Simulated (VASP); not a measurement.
Input:

```xyz
72
Lattice="9.3112 0.0000 0.0000 0.0000 9.3112 0.0000 0.0000 0.0000 8.9060" Properties=species:S:1:pos:R:3 pbc="T T T"
Ti     0.0000     0.0000     0.0000
Ti     2.3278     2.3278     1.4843
Ti     0.0000     0.0000     2.9687
Ti     2.3278     2.3278     4.4530
Ti     0.0000     0.0000     5.9374
Ti     2.3278     2.3278     7.4217
Ti     0.0000     4.6556     0.0000
Ti     2.3278     6.9834     1.4843
Ti     0.0000     4.6556     2.9687
Ti     2.3278     6.9834     4.4530
Ti     0.0000     4.6556     5.9374
Ti     2.3278     6.9834     7.4217
Ti     4.6556     0.0000     0.0000
Ti     6.9834     2.3278     1.4843
Ti     4.6556     0.0000     2.9687
Ti     6.9834     2.3278     4.4530
Ti     4.6556     0.0000     5.9374
Ti     6.9834     2.3278     7.4217
Ti     4.6941     4.6194     8.8914
Ti     6.9834     6.9834     1.4843
Ti     6.9834     6.9834     4.4530
Ti     4.6130     4.6876     5.9434
Ti     6.9834     6.9834     7.4217
O      1.4200     1.4200     0.0000
O      3.7478     0.9078     1.4843
O      0.9078     3.7478     1.4843
O      3.2357     3.2357     0.0000
O      1.4200     1.4200     2.9687
O      3.7478     0.9078     4.4530
O      0.9078     3.7478     4.4530
O      3.2684     3.2127     2.9355
O      1.4200     1.4200     5.9374
O      3.7478     0.9078     7.4217
O      0.9078     3.7478     7.4217
O      3.2357     3.2357     5.9374
O      1.4200     6.0756     0.0000
O      3.7232     5.5997     1.5028
O      0.9078     8.4034     1.4843
O      3.2357     7.8913     0.0000
O      1.4200     6.0756     2.9687
O      3.7933     5.5925     4.4512
O      0.9078     8.4034     4.4530
O      3.2357     7.8913     2.9687
O      1.4200     6.0756     5.9374
O      3.7478     5.5635     7.4217
O      0.9078     8.4034     7.4217
O      3.2357     7.8913     5.9374
O      6.0756     1.4200     0.0000
O      8.4034     0.9078     1.4843
O      5.6067     3.7430     1.4735
O      7.8913     3.2357     0.0000
O      6.0756     1.4200     2.9687
O      8.4034     0.9078     4.4530
O      5.5633     3.7279     4.4749
O      7.8913     3.2357     2.9687
O      6.0756     1.4200     5.9374
O      8.4034     0.9078     7.4217
O      5.5635     3.7478     7.4217
O      7.8913     3.2357     5.9374
O      6.0756     6.0756     0.0000
O      8.4034     5.5635     1.4843
O      5.5635     8.4034     1.4843
O      7.8913     7.8913     0.0000
O      6.0818     6.0498     2.9528
O      8.4034     5.5635     4.4530
O      5.5635     8.4034     4.4530
O      7.8913     7.8913     2.9687
O      6.0756     6.0756     5.9374
O      8.4034     5.5635     7.4217
O      5.5635     8.4034     7.4217
O      7.8913     7.8913     5.9374
Al     4.6517     4.6762     3.0148
```

All values below come from PBE GGA, VASP's PBE PAW potentials (set 64) (plane waves; VASP). Settings: PREC = Normal, LREAL = Auto, ISYM = 0, EDIFF = 1E-5, 400 eV cut-off, 1×1×1 Γ-centred mesh, Gaussian smearing of 0.050 eV, potentials Ti O Al. Starting moments (MAGMOM): 72*0.0139. The cell's moment is fixed (NUPDOWN = 1).

The supercell is sampled at Γ alone, which is coarse: total energies, pressure and levels can be off, energies of defects by several tenths of an eV.

### Question
The ions are relaxed. Give the cell that the relaxation ends in.

### Answer

```xyz
72
Lattice="9.3112 0.0000 0.0000 0.0000 9.3112 0.0000 0.0000 0.0000 8.9060" Properties=species:S:1:pos:R:3 pbc="T T T"
Ti     0.0121     9.2940     0.0819
Ti     2.3623     2.3663     1.5108
Ti     9.3098     9.3063     2.9699
Ti     2.3567     2.3637     4.4413
Ti     9.2935     0.0109     5.8585
Ti     2.2858     2.2923     7.4290
Ti     9.3081     4.6540     0.0041
Ti     2.4370     6.8736     1.4821
Ti     9.3082     4.6550     2.9717
Ti     2.3955     6.9112     4.4458
Ti     9.3037     4.6538     5.9403
Ti     2.2472     7.0598     7.4210
Ti     4.6509     9.3084     0.0037
Ti     6.9135     2.3952     1.4949
Ti     4.6522     9.3100     2.9713
Ti     6.8742     2.4353     4.4572
Ti     4.6499     9.3110     5.9400
Ti     7.0597     2.2461     7.4253
Ti     4.6928     4.6116     8.8701
Ti     6.9462     6.9501     1.5085
Ti     6.9446     6.9523     4.4441
Ti     4.6117     4.6888     5.9720
Ti     7.0116     7.0177     7.4290
O      1.4240     1.4174     0.0027
O      3.7528     0.9138     1.4826
O      0.9172     3.7487     1.4821
O      3.2467     3.2409     8.9011
O      1.4356     1.4321     2.9667
O      3.7525     0.9133     4.4519
O      0.9160     3.7488     4.4527
O      3.2656     3.2640     2.9687
O      1.4213     1.4217     5.9318
O      3.7445     0.9069     7.4204
O      0.9105     3.7415     7.4201
O      3.2453     3.2432     5.9385
O      1.4260     6.0662     0.0005
O      3.7668     5.5482     1.5312
O      0.9125     8.4029     1.4881
O      3.2500     7.8910     0.0008
O      1.4178     6.0724     2.9677
O      3.7591     5.5552     4.4066
O      0.9149     8.4001     4.4555
O      3.2449     7.8979     2.9684
O      1.4248     6.0670     5.9365
O      3.7537     5.5622     7.4342
O      0.9148     8.4019     7.4201
O      3.2497     7.8910     5.9360
O      6.0693     1.4230     8.9049
O      8.4021     0.9130     1.4816
O      5.5566     3.7574     1.5302
O      7.8925     3.2479     8.9049
O      6.0749     1.4155     2.9672
O      8.4057     0.9100     4.4480
O      5.5501     3.7650     4.4028
O      7.9004     3.2423     2.9664
O      6.0685     1.4243     5.9344
O      8.4039     0.9128     7.4209
O      5.5646     3.7509     7.4075
O      7.8921     3.2482     5.9346
O      6.0755     6.0682     8.9014
O      8.4018     5.5634     1.4829
O      5.5673     8.3983     1.4821
O      7.8973     7.8911     0.0012
O      6.0499     6.0488     2.9680
O      8.4016     5.5634     4.4516
O      5.5672     8.3993     4.4523
O      7.8833     7.8801     2.9666
O      6.0718     6.0709     5.9382
O      8.4081     5.5710     7.4202
O      5.5740     8.4049     7.4203
O      7.8932     7.8941     5.9324
Al     4.6565     4.6562     2.9686
``` The cell ends with 1.00 μB, on the first 30 sites -0.01 -0.01 -0.01 -0.01 -0.01 -0.01 -0.01 -0.01 -0.01 -0.01 -0.01 -0.01 -0.01 -0.01 -0.01 -0.01 -0.01 -0.01 -0.01 -0.01 -0.01 -0.01 -0.01 0.02 0.02 0.02 0.02 0.02 0.02 0.02 μB.

### Question
How much energy does the relaxation gain?

### Answer
The energy (σ→0) changes by -6.0 meV/atom, in 20 ionic steps.

The cell is a supercell with a defect, built from TiO2 (rutile): Al_Ti.
